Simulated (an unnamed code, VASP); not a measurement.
# WSeS (2H-WSSe bilayer, 2H (AA')): VASP beside the unnamed code, part 2 of 2

Aim: how closely do two programs agree when they are given the same cell, functional and k mesh? Of the first pair: The structure shown is the start of the unnamed-code relaxation below; VASP solves that cell, so the two are compared at the walk's first step.

VASP 6.6.1 and the unnamed code.

So far: The starting structure; the unnamed code: relaxation, PBE with D3(BJ); VASP: single point, PBE with D3(BJ), start cell, pair 1.

## 4. Side by side

Known differences besides the potentials themselves: the unnamed code cuts the interaction across the vacuum, VASP repeats the sheet with a dipole correction (LDIPOL); the data sets hold 72 valence electrons in the unnamed code (on its default PAW (the set named soft_2) files) and 36 in VASP; the cutoff is 420 eV in the unnamed code and 520 eV in VASP. Total energies have different zeros and are not compared.

Forces (eV/Å; atoms numbered as in POSCAR):

| atom | unnamed code x, y, z | VASP x, y, z |
| --- | --- | --- |
| Se1 | 0.000, 0.000, 2.706 | 0.000, 0.000, 2.769 |
| Se2 | 0.000, 0.000, 2.643 | 0.000, 0.000, 2.705 |
| W3 | 0.000, 0.000, -0.168 | 0.000, 0.000, -0.139 |
| W4 | 0.000, 0.000, -0.187 | 0.000, 0.000, -0.157 |
| S5 | 0.000, 0.000, -2.473 | 0.000, 0.000, -2.564 |
| S6 | 0.000, 0.000, -2.521 | 0.000, 0.000, -2.613 |

The forces differ by 38 meV/Å r.m.s., which is 3.0 % of the r.m.s. force of 1.257 eV/Å (both taken over all components). Where the cell holds vacuum, a pressure given here is an average over it and none of the material.

## 5. The unnamed code: relaxation, PBE with D3(BJ)

This run makes the geometry at which the two programs are then compared.

The structure compared here is the end of the unnamed-code relaxation.

This is the run of step 2 again, met here at its other cell.

## 6. VASP: single point, PBE with D3(BJ), relaxed cell, pair 2

The same cell, functional, mesh and smearing now go to VASP, with its own data sets.

File INCAR:

```
SYSTEM = WSeS
PREC = Accurate
ENCUT = 520
EDIFF = 1E-06
NELM = 120
ISMEAR = -1
SIGMA = 0.05
LREAL = .FALSE.
ALGO = Normal
GGA = PE
IVDW = 12
NBANDS = 24
LASPH = .TRUE.
LORBIT = 11
LWAVE = .FALSE.
LCHARG = .FALSE.
ISIF = 2
LDIPOL = .TRUE.
IDIPOL = 3
DIPOL = 0.5 0.5 0.32
LVHAR = .TRUE.
GGA_COMPAT = .FALSE.
EFERMI = MIDGAP
NELMDL = -8
KPAR = 2
```

File POSCAR:

```
WSeS
1.0
    3.2182244049      0.0000000000      0.0000000000
   -1.6091122025      2.7870640897      0.0000000000
    0.0000000000      0.0000000000     44.3192512318
Se W S
2 2 2
Direct
    0.3333333333      0.6666666667      0.2117885445
    0.0000000000      0.0000000000      0.3525791160
    0.0000000000      0.0000000000      0.2505696957
    0.3333333333      0.6666666667      0.3913414842
    0.3333333333      0.6666666667      0.2853553346
    0.0000000000      0.0000000000      0.4261668154
```

File KPOINTS:

```
Automatic mesh
0
Gamma
12 12 1
0 0 0
```

PAW data sets: Se, W and S (PBE family, release 64).

Run with:

```bash
> mpirun -np 2 vasp_std
```

Numbers of over 12 decimals in the logs are rounded to 6 here.

What it wrote:

```text
[... set-up lines as in an earlier step ...]
 entering main loop
       N       E                     dE             d eps       ncg     rms          rms(c)
DAV:   1     0.289309067372E+03    0.28931E+03   -0.12133E+04   920   0.110E+03
DAV:   2    -0.699392277808E+01   -0.29630E+03   -0.28610E+03  1424   0.216E+02
DAV:   3    -0.466297694516E+02   -0.39636E+02   -0.39395E+02  1184   0.915E+01
DAV:   4    -0.477046451442E+02   -0.10749E+01   -0.10693E+01  1256   0.185E+01
[...]
DAV:  26    -0.452581564667E+02   -0.59698E-05   -0.11427E-07   744   0.129E-03    0.473E-04
DAV:  27    -0.452581589319E+02   -0.24652E-05   -0.63764E-08   712   0.838E-04    0.549E-04
DAV:  28    -0.452581593427E+02   -0.41079E-06   -0.10792E-08   648   0.388E-04
   1 F= -.47580837E+02 E0= -.47580836E+02  d E =-.208449E-05
```

Parts of OUTCAR (step 6):

```text
 Edisp (eV)   -2.32268

  Total      -0.40848    -0.40848    -0.36712     0.00000     0.00000     0.00000
  in kB      -1.64636    -1.64636    -1.47965     0.00000     0.00000     0.00000
  external pressure =       -1.59 kB  Pullay stress =        0.00 kB

 POSITION                                       TOTAL-FORCE (eV/Angst)
 -----------------------------------------------------------------------------------
     -0.00000      1.85804      9.38631         0.000000      0.000000      0.043137
      0.00000      0.00000     15.62604         0.000000     -0.000000      0.042369
      0.00000      0.00000     11.10506         0.000000     -0.000000      0.017261
     -0.00000      1.85804     17.34396        -0.000000     -0.000000      0.021808
     -0.00000      1.85804     12.64673         0.000000     -0.000000     -0.061394
      0.00000      0.00000     18.88739        -0.000000     -0.000000     -0.063181
 -----------------------------------------------------------------------------------
    total drift:                                0.000000     -0.000000     -0.000301

  FREE ENERGIE OF THE ION-ELECTRON SYSTEM (eV)
  ---------------------------------------------------
  free  energy   TOTEN  =       -47.5808371090 eV

  energy  without entropy=      -47.5808350245  energy(sigma->0) =      -47.58083607

[... 1 part as in an earlier step ...]

[... 2 further parts left out ...]
[key lines of the parts left out:]
E-fermi :  -1.4435
```

## 7. Comparison

What differs besides the data sets and the points named for the pairs above, as far as they apply: the data sets hold 72 valence electrons in the unnamed code (on its default PAW (the set named soft_2) files) and 36 in VASP. Total energies have different zeros and are not compared.

Compared:

| quantity | unnamed code | VASP | difference |
| --- | --- | --- | --- |
| gap on the k mesh (eV) | 1.010 | 1.030 | -0.020 |

Forces (eV/Å; atoms numbered as in POSCAR):

| atom | unnamed code x, y, z | VASP x, y, z |
| --- | --- | --- |
| Se1 | 0.000, 0.000, 0.002 | 0.000, 0.000, 0.043 |
| Se2 | 0.000, 0.000, 0.003 | 0.000, 0.000, 0.042 |
| W3 | 0.000, 0.000, -0.001 | 0.000, 0.000, 0.017 |
| W4 | 0.000, 0.000, 0.002 | 0.000, 0.000, 0.022 |
| S5 | 0.000, 0.000, -0.003 | 0.000, 0.000, -0.061 |
| S6 | 0.000, 0.000, -0.002 | 0.000, 0.000, -0.063 |

The forces differ by 25 meV/Å r.m.s., where the r.m.s. force is 0.001 eV/Å in the unnamed code and 0.026 eV/Å in VASP: the atoms lie near their places of rest in the unnamed code, so a percentage would say little (all taken over all components). A gap on the mesh is an upper bound, since the band edges may lie between its points; neither run holds spin-orbit coupling, which can move the band edges of a compound of W. Where the cell holds vacuum, a pressure given here is an average over it and none of the material.

## 8. Summary of results

| Item | Value |
| --- | --- |
| r.m.s. force difference (single point, PBE with D3(BJ), start cell, pair 1) | 3.0 % of the r.m.s. force |
| r.m.s. force difference (single point, PBE with D3(BJ), relaxed cell, pair 2) | 25 meV/Å |

In words: The r.m.s. force difference is 25 meV/Å (single point, PBE with D3(BJ), relaxed cell, pair 2), beyond the 12 meV/Å picked in this series as the mark of a large difference. The data sets hold unlike numbers of valence electrons (72 in the unnamed code and 36 in VASP), so part of the differences may come from the potentials. What causes the difference of the single point, PBE with D3(BJ), start cell, pair 1 pair stays open here. What causes the difference of the single point, PBE with D3(BJ), relaxed cell, pair 2 pair stays open here. Such differences can come from data sets, numerical settings and the points named under the comparisons, not from the functional's error against experiment.

[Lines on the potential files, build, host, timing and source positions are cut from VASP's logs without a mark.]

[Logs are printed without paths, hosts, clocks, repeated set-up lines and the standing remarks that a program may print on its own settings, such as how far it seeks lower states.]

[Hosts, paths, dates, database ids (printed as entryN), source tags and the programs' standing remarks are cut or masked in the printed files.]

[VASP runs that did not converge can be left out without a line of their own.]
